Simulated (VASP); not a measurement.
Here is the system:

```
CELL_PARAMETERS angstrom
     10.93707     0.00000     0.00000
      0.00000    10.93707     0.00000
      0.00000     0.00000    10.93707
ATOMIC_POSITIONS crystal
  Si 0.50000 0.00000 0.00000
  Si 0.62500 0.12500 0.12500
  Si 0.75000 0.25000 0.00000
  Si 0.87500 0.37500 0.12500
  Si 0.75000 0.00000 0.25000
  Si 0.87500 0.12500 0.37500
  Si 0.00000 0.00000 0.00000
  Si 0.12500 0.12500 0.12500
  Si 0.25000 0.25000 0.00000
  Si 0.37500 0.37500 0.12500
  Si 0.50000 0.50000 0.00000
  Si 0.62500 0.62500 0.12500
  Si 0.75000 0.75000 0.00000
  Si 0.87500 0.87500 0.12500
  Si 0.25000 0.00000 0.25000
  Si 0.37500 0.12500 0.37500
  Si 0.50289 0.25043 0.25249
  Si 0.74986 0.49567 0.24619
  Si 0.87500 0.62500 0.37500
  Si 0.50000 0.00000 0.50000
  Si 0.62500 0.12500 0.62500
  Si 0.75380 0.25299 0.49626
  Si 0.87500 0.37500 0.62500
  Si 0.75000 0.00000 0.75000
  Si 0.87500 0.12500 0.87500
  Si 0.00000 0.50000 0.00000
  Si 0.12500 0.62500 0.12500
  Si 0.25000 0.75000 0.00000
  Si 0.37500 0.87500 0.12500
  Si 0.00000 0.25000 0.25000
  Si 0.12500 0.37500 0.37500
  Si 0.25000 0.50000 0.25000
  Si 0.37500 0.62500 0.37500
  Si 0.50000 0.75000 0.25000
  Si 0.62500 0.87500 0.37500
  Si 0.00000 0.00000 0.50000
  Si 0.12500 0.12500 0.62500
  Si 0.25000 0.25000 0.50000
  Si 0.37500 0.37500 0.62500
  Si 0.62500 0.62500 0.62500
  Si 0.75000 0.75000 0.50000
  Si 0.87500 0.87500 0.62500
  Si 0.25000 0.00000 0.75000
  Si 0.37500 0.12500 0.87500
  Si 0.50000 0.25000 0.75000
  Si 0.62500 0.37500 0.87500
  Si 0.75000 0.50000 0.75000
  Si 0.87500 0.62500 0.87500
  Si 0.00000 0.75000 0.25000
  Si 0.12500 0.87500 0.37500
  Si 0.00000 0.50000 0.50000
  Si 0.12500 0.62500 0.62500
  Si 0.25000 0.75000 0.50000
  Si 0.37500 0.87500 0.62500
  Si 0.00000 0.25000 0.75000
  Si 0.12500 0.37500 0.87500
  Si 0.25000 0.50000 0.75000
  Si 0.37500 0.62500 0.87500
  Si 0.50000 0.75000 0.75000
  Si 0.62500 0.87500 0.87500
  Si 0.00000 0.75000 0.75000
  Si 0.12500 0.87500 0.87500
  B  0.50428 0.50248 0.50238
```

Computed with PBE GGA, VASP's PBE PAW potentials (set 64) (plane waves; VASP 6.6.1). Numerical set-up: PREC = Normal, LREAL = Auto, ISYM = 0, EDIFF = 1E-5, 400 eV cut-off, 1×1×1 Γ-centred mesh, Gaussian smearing of 0.050 eV, potentials Si B. Starting moments (MAGMOM): 63*0.0476. The cell is neutral, and its moment is fixed (NUPDOWN = 3). This holds the defect in a high-spin state, which need not be its ground state: a low-spin state may lie lower and relax differently.

At this cut-off the stress carries a Pulay error, which pulls relaxed volumes low. The supercell is sampled at Γ alone, which is coarse: total energies, pressure and levels can be off, energies of defects by several tenths of an eV.

Task: The ions are relaxed. What does this cell relax into?

Result: 
```
CELL_PARAMETERS angstrom
     10.93707     0.00000     0.00000
      0.00000    10.93707     0.00000
      0.00000     0.00000    10.93707
ATOMIC_POSITIONS crystal
  Si 0.50077 0.99885 0.99875
  Si 0.62425 0.12513 0.12511
  Si 0.75055 0.24952 0.99997
  Si 0.87514 0.37576 0.12495
  Si 0.75060 0.00005 0.24954
  Si 0.87503 0.12512 0.37584
  Si 0.00041 0.99976 0.99969
  Si 0.12572 0.12517 0.12500
  Si 0.25167 0.25096 0.00062
  Si 0.37815 0.37388 0.12747
  Si 0.50102 0.49915 0.00006
  Si 0.62629 0.62257 0.12700
  Si 0.74944 0.74900 0.00037
  Si 0.87520 0.87455 0.12517
  Si 0.25140 0.00055 0.25075
  Si 0.37782 0.12724 0.37375
  Si 0.50550 0.25209 0.25230
  Si 0.74825 0.49531 0.25149
  Si 0.87271 0.62221 0.37390
  Si 0.50100 0.00014 0.49904
  Si 0.62614 0.12743 0.62210
  Si 0.74823 0.25208 0.49502
  Si 0.87290 0.37387 0.62241
  Si 0.74924 0.00061 0.74844
  Si 0.87493 0.12500 0.87442
  Si 0.00141 0.49935 0.99878
  Si 0.12648 0.62375 0.12727
  Si 0.25018 0.74995 0.00120
  Si 0.37638 0.87360 0.12720
  Si 0.00015 0.24956 0.24950
  Si 0.12583 0.37474 0.37469
  Si 0.25511 0.49979 0.25370
  Si 0.38585 0.61436 0.38838
  Si 0.50044 0.74515 0.25367
  Si 0.62539 0.87433 0.37475
  Si 0.00130 0.99880 0.49932
  Si 0.12647 0.12724 0.62377
  Si 0.25501 0.25367 0.49968
  Si 0.38583 0.38837 0.61419
  Si 0.61165 0.61434 0.61437
  Si 0.74635 0.74507 0.49977
  Si 0.87292 0.87355 0.62373
  Si 0.25024 0.00123 0.74996
  Si 0.37637 0.12730 0.87363
  Si 0.50038 0.25381 0.74511
  Si 0.62542 0.37480 0.87428
  Si 0.74644 0.49981 0.74508
  Si 0.87299 0.62382 0.87356
  Si 0.99956 0.74861 0.25093
  Si 0.12697 0.87319 0.37454
  Si 0.99998 0.49905 0.49909
  Si 0.12455 0.62519 0.62502
  Si 0.25216 0.74811 0.50027
  Si 0.37503 0.87562 0.62518
  Si 0.99969 0.25087 0.74880
  Si 0.12718 0.37459 0.87318
  Si 0.25211 0.50031 0.74787
  Si 0.37491 0.62508 0.87553
  Si 0.49983 0.74803 0.74810
  Si 0.62562 0.87333 0.87307
  Si 0.99909 0.75004 0.74994
  Si 0.12519 0.87504 0.87501
  B  0.47303 0.52711 0.52709
``` The cell ends with 3.00 μB, on the first 30 sites 0.01 0.01 0.01 0.01 0.01 0.01 0.01 0.01 0.02 0.02 0.01 0.02 0.02 0.01 0.02 0.02 0.17 0.17 0.02 0.01 0.02 0.17 0.02 0.02 0.01 0.01 0.01 0.01 0.01 0.01 μB.

Task: How much energy does the relaxation gain?

Result: The energy (σ→0) changes by -25.8 meV/atom, in 17 ionic steps.

| step | E(σ→0) (eV) | max force (eV/Å) | pressure (GPa) | volume (Å³) |
|---|---|---|---|---|
| 1 | -331.0470 | 2.582 | -0.25 | 1308.29 |
| 2 | -331.9169 | 1.994 | -0.38 | 1308.29 |
| 3 | -332.3537 | 0.943 | -0.41 | 1308.29 |
| 4 | -332.3564 | 0.844 | -0.40 | 1308.29 |
| 5 | -332.5728 | 0.470 | -0.44 | 1308.29 |
| 6 | -332.5771 | 0.545 | -0.43 | 1308.29 |
| 7 | -332.6375 | 0.213 | -0.44 | 1308.29 |
| 8 | -332.6402 | 0.244 | -0.43 | 1308.29 |
| 9 | -332.6533 | 0.149 | -0.43 | 1308.29 |
| 10 | -332.6538 | 0.153 | -0.43 | 1308.29 |
| 11 | -332.6613 | 0.078 | -0.42 | 1308.29 |
| 12 | -332.6627 | 0.078 | -0.42 | 1308.29 |
| 13 | -332.6668 | 0.041 | -0.41 | 1308.29 |
| 14 | -332.6676 | 0.044 | -0.42 | 1308.29 |
| 15 | -332.6698 | 0.035 | -0.42 | 1308.29 |
| 16 | -332.6698 | 0.038 | -0.42 | 1308.29 |
| 17 | -332.6716 | 0.024 | -0.43 | 1308.29 |

The cell is a supercell with a defect, built from Si (diamond): B_Si-vac_Si.
